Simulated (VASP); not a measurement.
All values below come from PBEsol GGA, VASP's PBE PAW potentials (set 64) (plane waves; VASP).

Input for VASP

### INCAR
```
# general
SYSTEM  = BBi
PREC    = Accurate
ENCUT   = 620
LREAL   = .FALSE.
LASPH   = .TRUE.   # aspherical one-centre terms

# electronic loop
EDIFF   = 1E-6   # SCF stop (eV)
NELM    = 100
ALGO    = Normal
LMAXMIX = 4   # l cut-off of mixed one-centre charges

# smearing
ISMEAR  = 1   # Methfessel-Paxton
SIGMA   = 0.1   # width (eV)

# functional
GGA     = PS

# ions
IBRION  = 2   # conjugate gradients
NSW     = 40   # most ionic steps
ISIF    = 3   # ions, shape and volume
EDIFFG  = -0.02
PSTRESS = 50   # kbar

# output
LWAVE   = .FALSE.
LCHARG  = .FALSE.
```

File POSCAR:
```
BBi
1
    3.2563166212    -0.0000000000     0.0000000000
    0.0000000000     3.2563166212     0.0000000000
   -0.0000000000     0.0000000000     3.2563166212
B Bi
1 1
Direct
  0.0000000000   0.0000000000   0.0000000000
  0.5000000000   0.5000000000   0.5000000000
```

### KPOINTS
```
Automatic mesh
0
Gamma
11 11 11
0 0 0
```

POTCAR, in this order: B Bi_d (PBE.64 set). Program: vasp_std.

The run wrote:

OUTCAR:
```
 ion  position               nearest neighbor table
   1  0.000  0.000  0.000-   2 2.82   2 2.82   2 2.82   2 2.82   2 2.82   2 2.82   2 2.82   2 2.82
  LATTYP: Found a simple cubic cell.
 ALAT       =     3.2563166212
 Subroutine PRICEL returns:
 Original cell was already a primitive cell.
 Subroutine GETGRP returns: Found 48 space group operations
The static configuration has the point symmetry O_h .
The dynamic configuration has the point symmetry O_h .
 Subroutine INISYM returns: Found 48 space group operations
 Subroutine IBZKPT returns following result:
 Found     56 irreducible k-points:

 Following reciprocal coordinates:
            Coordinates               Weight
  0.000000  0.000000  0.000000      1.000000
  0.090909  0.000000  0.000000      6.000000
  0.181818  0.000000  0.000000      6.000000
  0.272727  0.000000  0.000000      6.000000
  0.363636  0.000000  0.000000      6.000000
  0.454545  0.000000  0.000000      6.000000
  0.090909  0.090909  0.000000     12.000000
  0.181818  0.090909  0.000000     24.000000
  0.272727  0.090909  0.000000     24.000000
  0.363636  0.090909  0.000000     24.000000
  0.454545  0.090909  0.000000     24.000000
  0.181818  0.181818  0.000000     12.000000
  0.272727  0.181818  0.000000     24.000000
  0.363636  0.181818  0.000000     24.000000
  0.454545  0.181818  0.000000     24.000000
  0.272727  0.272727  0.000000     12.000000
  0.363636  0.272727  0.000000     24.000000
  0.454545  0.272727  0.000000     24.000000
  0.363636  0.363636  0.000000     12.000000
  0.454545  0.363636  0.000000     24.000000
  0.454545  0.454545  0.000000     12.000000
  0.090909  0.090909  0.090909      8.000000
  0.181818  0.090909  0.090909     24.000000
  0.272727  0.090909  0.090909     24.000000
  0.363636  0.090909  0.090909     24.000000
  0.454545  0.090909  0.090909     24.000000
  0.181818  0.181818  0.090909     24.000000
  0.272727  0.181818  0.090909     48.000000
  0.363636  0.181818  0.090909     48.000000
  0.454545  0.181818  0.090909     48.000000
  0.272727  0.272727  0.090909     24.000000
  0.363636  0.272727  0.090909     48.000000
  0.454545  0.272727  0.090909     48.000000
  0.363636  0.363636  0.090909     24.000000
  0.454545  0.363636  0.090909     48.000000
  0.454545  0.454545  0.090909     24.000000
  0.181818  0.181818  0.181818      8.000000
  0.272727  0.181818  0.181818     24.000000
  0.363636  0.181818  0.181818     24.000000
  0.454545  0.181818  0.181818     24.000000
   k-points           NKPTS =     56   k-points in BZ     NKDIM =     56   number of bands    NBANDS=     13
   number of dos      NEDOS =    301   number of ions     NIONS =      2
   total plane-waves  NPLWV =  21952
   dimension x,y,z NGX =    28 NGY =   28 NGZ =   28
   dimension x,y,z NGXF=    56 NGYF=   56 NGZF=   56
   ions per type =               1   1
   PREC   = accura    normal or accurate (medium, high low for compatibility)
   ISTART =      0    job   : 0-new  1-cont  2-samecut
   ICHARG =      2    charge: 1-file 2-atom 10-const
   ISPIN  =      1    spin polarized calculation?
   LNONCOLLINEAR =      F non collinear calculations
   LSORBIT =      F    spin-orbit coupling
   INIWAV =      1    electr: 0-lowe 1-rand  2-diag
   ENCUT  =  620.0 eV  45.57 Ry    6.75 a.u.   6.61  6.61  6.61*2*pi/ulx,y,z
   NELM   =    100;   NELMIN=  2; NELMDL= -5     # of ELM steps
   EDIFF  = 0.1E-05   stopping-criterion for ELM
   LREAL  =      F    real-space projection
   NLSPLINE    = F    spline interpolate recip. space projectors
   LMAXMIX     =    4 max onsite mixed and CHGCAR
   VOSKOWN=      0    Vosko Wilk Nusair interpolation
...
```

**OSZICAR**
```
       N       E                     dE             d eps       ncg     rms          rms(c)
DAV:   1     0.133927893671E+03    0.13393E+03   -0.11315E+04  1456   0.194E+03
DAV:   2    -0.266453238961E+00   -0.13419E+03   -0.13120E+03  1541   0.410E+02
DAV:   3    -0.827207468359E+01   -0.80056E+01   -0.78436E+01  1846   0.967E+01
DAV:   4    -0.845744434744E+01   -0.18537E+00   -0.18522E+00  1666   0.156E+01
DAV:   5    -0.846420523992E+01   -0.67609E-02   -0.67607E-02  1868   0.277E+00    0.190E+00
DAV:   6    -0.824785837073E+01    0.21635E+00   -0.55655E-01  1971   0.677E+00    0.641E-01
DAV:   7    -0.824203744234E+01    0.58209E-02   -0.66824E-02  1636   0.170E+00    0.323E-01
DAV:   8    -0.824003303213E+01    0.20044E-02   -0.43903E-03  1621   0.841E-01    0.545E-02
DAV:   9    -0.823985417139E+01    0.17886E-03   -0.58970E-04  1856   0.243E-01    0.170E-02
DAV:  10    -0.823985758112E+01   -0.34097E-05   -0.76020E-05  1633   0.801E-02    0.593E-03
DAV:  11    -0.823985718533E+01    0.39580E-06   -0.27821E-06  1427   0.201E-02
   1 F= -.71623025E+01 E0= -.71622527E+01  d E =-.716230E+01
```

**OUTCAR**
```
------------------------ aborting loop because EDIFF is reached ----------------------------------------
  FORCE on cell =-STRESS in cart. coord.  units (eV):
  Direction    XX          YY          ZZ          XY          YZ          ZX
  --------------------------------------------------------------------------------------
  Total        1.0891936      1.0891936      1.0891936     -0.0000000     -0.0000000     -0.0000000
  in kB       50.5400635     50.5400635     50.5400635     -0.0000000     -0.0000000     -0.0000000
  external PRESSURE =       0.5400635 kB  Pullay stress =      50.0000000 kB
  volume of cell :       34.53
      direct lattice vectors                 reciprocal lattice vectors
     3.256316621  0.000000000  0.000000000     0.307095444  0.000000000  0.000000000
     0.000000000  3.256316621  0.000000000     0.000000000  0.307095444  0.000000000
     0.000000000  0.000000000  3.256316621     0.000000000  0.000000000  0.307095444
 POSITION                                       TOTAL-FORCE (eV/Angst)
 -----------------------------------------------------------------------------------
      0.00000      0.00000      0.00000         0.000000      0.000000      0.000000
      1.62816      1.62816      1.62816         0.000000      0.000000      0.000000
 -----------------------------------------------------------------------------------
    total drift:                                0.000000      0.000000      0.000000
  FREE ENERGIE OF THE ION-ELECTRON SYSTEM (eV)
  ---------------------------------------------------
  free  energy   TOTEN  =        -8.2398571853 eV

  energy  without entropy=       -8.2397077033  energy(sigma->0) =       -8.23980736
  enthalpy is  TOTEN    =        -7.1623025488 eV   P V=        1.0775546365

 reached required accuracy - stopping structural energy minimisation
```
(Selected blocks of OUTCAR.)

**OUTCAR**
```
 val. band max:        8.8286000605   @ k =   0.4545   0.1818   0.0000

 cond. band min:       9.0941441898   @ k =   0.4545   0.2727   0.1818


 Fermi energy:         8.8786508180

 k-point     1 :       0.0000    0.0000    0.0000
  band No.  band energies     occupation
      1     -14.2433      2.00000
      2     -14.2433      2.00000
      3     -13.8962      2.00000
      4     -13.8962      2.00000
      5     -13.8962      2.00000
      6      -5.8484      2.00000
      7       7.0313      2.00000
      8       8.1737      2.00000
      9       8.1737      2.00000
     10       8.1737      2.00000
     11      14.7776      0.00000
     12      14.7776      0.00000
     13      17.5948      0.00000

 k-point     2 :       0.0909    0.0000    0.0000
  band No.  band energies     occupation
      1     -14.2420      2.00000
      2     -14.2217      2.00000
      3     -13.9038      2.00000
      4     -13.9038      2.00000
      5     -13.8956      2.00000
      6      -5.7343      2.00000
      7       6.0597      2.00000
      8       8.3029      2.00000
      9       8.3029      2.00000
     10       8.6606      2.00854
     11      14.8542      0.00000
     12      15.2364      0.00000
     13      17.3035      0.00000

 k-point     3 :       0.1818    0.0000    0.0000
  band No.  band energies     occupation
      1     -14.2385      2.00000
      2     -14.1639      2.00000
      3     -13.9240      2.00000
      4     -13.9240      2.00000
      5     -13.8938      2.00000
      6      -5.3947      2.00000
      7       4.4166      2.00000
      8       8.6844      2.01918
      9       8.6844      2.01918
     10       9.1991     -0.00006
     11      15.0833      0.00000
     12      15.3072      0.00000
     13      16.4782      0.00000

 k-point     4 :       0.2727    0.0000    0.0000
  band No.  band energies     occupation
      1     -14.2340      2.00000
      2     -14.0884      2.00000
      3     -13.9504      2.00000
...
```

Unless said otherwise, spin-orbit coupling is left out, though it shifts the bands of the heavy elements here.

The structure was generated: BBi was put into the CsCl type type (Pm-3m), which need not be its known phase. It was relaxed first under an external pressure of 5 GPa. VASP warned that the highest band is occupied at some k-points, but in the final levels printed here band 13 is empty and lies well above the Fermi energy.
